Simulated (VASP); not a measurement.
The system is MgCd2S3.

```
CELL_PARAMETERS angstrom
3.01161 1.73875 4.16929
-3.01161 1.73875 4.16929
0.00000 -3.47751 4.16929
ATOMIC_POSITIONS crystal
Mg 0.00000 0.00000 0.00000
Cd 0.62997 0.62997 0.62997
Cd 0.37003 0.37003 0.37003
S 0.00000 0.00000 0.50000
S 0.50000 0.00000 0.00000
S 0.00000 0.50000 0.00000
```

The cell was built by a generator and needn't be a form met in nature.

| Quantity | Value |
| --- | --- |
| Program | VASP 6.6.1 |
| Task | relaxation of cell and atoms |
| Functional | PBE |
| Potentials or basis | VASP PAW PBE potentials, release 64 (Mg, Cd, S) |
| Cutoff | 520 eV |
| k mesh | 3 × 3 × 3 |
| Occupations | gaussian, width 0.15 eV |
| Spin | no spin polarisation |

At the start: pressure -3.4 GPa; volume 21.83 Å³/atom.

Question: How do energy, volume and symmetry change on relaxing?

Answer: Over 22 steps the energy falls by 373.7 meV/atom and the volume is 22.26 Å³/atom (+2.0 %); space group R-3m (No. 166, to 0.05 Å).

The path:
```csv
step,energy change (eV),largest force (eV/Å),pressure (GPa),volume (Å³)
1,0.0000,0.1189,-3.43,130.99
2,-0.8259,0.3122,0.15,122.00
3,2.1533,6.6530,43.43,93.44
4,-1.2065,0.1953,3.16,116.96
5,-1.2842,0.5973,11.85,108.05
6,-1.3736,0.1167,7.11,112.07
7,-1.7397,0.9559,6.51,115.28
8,-1.7487,2.2074,6.63,118.20
9,-1.7937,1.6906,6.23,117.16
10,-2.1152,0.9446,0.71,127.27
11,-2.1497,0.7911,-0.86,131.61
12,-2.1509,0.7639,-1.32,132.55
13,-2.1979,0.4217,-0.57,131.37
14,-2.2182,0.2455,0.02,130.51
15,-2.2233,0.1167,0.99,128.80
16,-2.2269,0.1056,0.61,129.55
17,-2.2269,0.0017,0.80,129.38
18,-2.2269,0.0887,0.93,129.47
19,-2.2360,0.0064,0.44,131.12
20,-2.2393,0.0303,-0.01,132.89
21,-2.2390,0.0407,-0.14,133.44
22,-2.2421,0.0255,-0.17,133.58
```

Final structure:
```
Mg Cd S
1.0
     3.45714    1.99598    3.22645
    -3.45714    1.99598    3.22645
     0.00000   -3.99196    3.22645
Mg Cd S
1 2 3
Direct
  0.00000 0.00000 0.00000
  0.65066 0.65066 0.65066
  0.34934 0.34934 0.34934
  0.00000 0.00000 0.50000
  0.50000 0.00000 0.00000
  0.00000 0.50000 0.00000
```

Caveat: the k mesh is coarse (spacing up to 0.44 Å⁻¹), so the values aren't converged; the relaxation stopped at a loose force limit of 0.08 eV/Å, so its end isn't a converged minimum.

Timing: the PBE cell relaxation behind this (6 atoms in its input) took 2.1 min (wall time) on one MPI rank of Intel Xeon Platinum 8488C (Sapphire Rapids). Launch command: `mpirun -np 1 vasp_std > vasp.out`. The host was shared, so the time is rough.
